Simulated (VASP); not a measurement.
Here is the system:

```
C
1.0
    1.23072    -2.13166     0.00000
    1.23072     2.13166     0.00000
    0.00000     0.00000     7.19296
C
4
Direct
  0.00000   0.00000   0.25000
  0.00000   0.00000   0.75000
  0.33333   0.66667   0.25000
  0.66667   0.33333   0.75000
```

Level of theory: PBEsol GGA, VASP's PBE PAW potentials (set 64) (plane waves; VASP). Numerical set-up: 600 eV cut-off, 10×10×4 Γ-centred mesh, Gaussian smearing of 0.050 eV, potentials C.

Energy and stress use the plane-wave basis of the starting cell. Without a dispersion term in the relaxation, distances and binding between the weakly bound layers, chains or molecules are unreliable, and so is what depends on them.

Question: The ions, cell shape and volume at an external pressure of 10.0 GPa are relaxed. Predict the relaxed structure.

Answer: 
```
C
1.0
    1.22071    -2.11433     0.00000
    1.22071     2.11433     0.00000
    0.00000     0.00000     5.91010
C
4
Direct
  0.00000   0.00000   0.25000
  0.00000   0.00000   0.75000
  0.33333   0.66667   0.25000
  0.66667   0.33333   0.75000
```
Space group P6_3/mmc (194), at a tolerance of 0.03 Å.

Question: How do energy and volume change from the first to the last step?

Answer: The energy (σ→0) changes by +34.2 meV/atom and the volume by -19.2 %, in 11 ionic steps.

The compound is C in the graphite structure. This run relaxes it under an external pressure of 10 GPa. Symmetry was kept, so distortions that lower it aren't found.
